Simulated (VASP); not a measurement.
Method: PBEsol GGA, VASP's PBE PAW potentials (set 64) (plane waves; VASP).

VASP input:

POSCAR:
```
PbTiO3
1
    3.9226409776     0.0000000000     0.0000000000
    0.0000000000     3.9226409776     0.0000000000
    0.0000000000     0.0000000000     3.9226409776
Ti Pb O
1 1 3
Direct
  0.5000000000   0.5000000000   0.5000000000
  0.0000000000   0.0000000000   0.0000000000
  0.5000000000   0.0000000000   0.5000000000
  0.0000000000   0.5000000000   0.5000000000
  0.5000000000   0.5000000000   0.0000000000
```

File KPOINTS:
```
Regular mesh
0
G
10 10 10
0 0 0
```

**INCAR**
```
SYSTEM  =  PbTiO3
PREC  =  Accurate; ENCUT  =  520; LREAL  =  .FALSE.
LASPH  =  .TRUE.; NBANDS  =  78
EDIFF  =  1E-7; NELM  =  100; ALGO  =  Normal
LMAXMIX  =  4
ISMEAR  =  0; SIGMA  =  0.01
GGA  =  PS
LWAVE  =  .FALSE.; LCHARG  =  .FALSE.; NEDOS  =  1001
LOPTICS  =  .TRUE.; CSHIFT  =  0.1
```

POTCAR, in this order: Ti_sv Pb_d O (PBE.64 set). Program: vasp_std.

Output

OSZICAR:
```
       N       E                     dE             d eps       ncg     rms          rms(c)
DAV:   1     0.502687602627E+03    0.50269E+03   -0.15563E+04  9512   0.697E+02
DAV:   2     0.182175716922E+02   -0.48447E+03   -0.42927E+03  8888   0.241E+02
DAV:   3    -0.462883230237E+02   -0.64506E+02   -0.61771E+02 10472   0.832E+01
DAV:   4    -0.495357220322E+02   -0.32474E+01   -0.32009E+01 10952   0.164E+01
DAV:   5    -0.496136015266E+02   -0.77879E-01   -0.77824E-01 10306   0.244E+00    0.240E+01
DAV:   6    -0.405952017448E+02    0.90184E+01   -0.86994E+00 12842   0.243E+01    0.100E+01
DAV:   7    -0.399742745950E+02    0.62093E+00   -0.47397E+00 10202   0.834E+00    0.700E+00
DAV:   8    -0.397747561126E+02    0.19952E+00   -0.65048E-01 10550   0.400E+00    0.234E+00
DAV:   9    -0.397637330483E+02    0.11023E-01   -0.90459E-02 10654   0.114E+00    0.142E+00
DAV:  10    -0.397439973682E+02    0.19736E-01   -0.46089E-02 10756   0.100E+00    0.219E-01
DAV:  11    -0.397444508329E+02   -0.45346E-03   -0.29564E-03 11364   0.238E-01    0.157E-01
DAV:  12    -0.397441925960E+02    0.25824E-03   -0.12019E-03 10348   0.179E-01    0.635E-02
DAV:  13    -0.397441927257E+02   -0.12963E-06   -0.10077E-04 10152   0.383E-02    0.821E-03
DAV:  14    -0.397441935337E+02   -0.80801E-06   -0.59477E-06 11318   0.104E-02    0.117E-02
DAV:  15    -0.397441928365E+02    0.69714E-06   -0.20746E-06 12092   0.788E-03    0.190E-03
DAV:  16    -0.397441927662E+02    0.70333E-07   -0.20034E-07 10120   0.213E-03
   1 F= -.39744193E+02 E0= -.39744193E+02  d E =-.255982E-12
 imaginary and real dielectric function
```

File OUTCAR:
```
------------------------ aborting loop because EDIFF is reached ----------------------------------------
  FORCE on cell =-STRESS in cart. coord.  units (eV):
  Direction    XX          YY          ZZ          XY          YZ          ZX
  --------------------------------------------------------------------------------------
  Total       -0.0698117     -0.0698117     -0.0698117      0.0000000     -0.0000000     -0.0000000
  in kB       -1.8531181     -1.8531181     -1.8531181      0.0000000     -0.0000000     -0.0000000
  external PRESSURE =      -1.8531181 kB  Pullay stress =       0.0000000 kB
  volume of cell :       60.36
      direct lattice vectors                 reciprocal lattice vectors
     3.922640978  0.000000000  0.000000000     0.254930289  0.000000000  0.000000000
     0.000000000  3.922640978  0.000000000     0.000000000  0.254930289  0.000000000
     0.000000000  0.000000000  3.922640978     0.000000000  0.000000000  0.254930289
 POSITION                                       TOTAL-FORCE (eV/Angst)
 -----------------------------------------------------------------------------------
      1.96132      1.96132      1.96132         0.000000      0.000000      0.000000
      0.00000      0.00000      0.00000         0.000000      0.000000      0.000000
      1.96132      0.00000      1.96132         0.000000      0.000000      0.000000
      0.00000      1.96132      1.96132         0.000000      0.000000      0.000000
      1.96132      1.96132      0.00000         0.000000      0.000000      0.000000
 -----------------------------------------------------------------------------------
    total drift:                                0.000000      0.000000     -0.000000
  FREE ENERGIE OF THE ION-ELECTRON SYSTEM (eV)
  ---------------------------------------------------
  free  energy   TOTEN  =       -39.7441927662 eV

  energy  without entropy=      -39.7441927662  energy(sigma->0) =      -39.74419277

 plasma frequency squared (from intraband transitions) (eV^2)
  --------------------------------------------------------------------------------------
       0.000       0.000      -0.000
       0.000       0.000       0.000
      -0.000       0.000       0.000

 plasma frequency squared (from interband transitions, int dw w eps(2)(w)) (eV^2)
  --------------------------------------------------------------------------------------
     754.074       0.000       0.000      -0.000      -0.000      -0.000
       0.000       0.000     754.074       0.000      -0.000       0.000
      -0.000       0.000      -0.000      -0.000     754.074       0.000
```
(Selected blocks of OUTCAR.)

The dielectric response may not be converged in the k-mesh; for small gaps it tends to come out too large.

The compound is PbTiO3 in the cubic perovskite structure, the ideal cubic form; the compound distorts at low or room temperature. It was relaxed first.
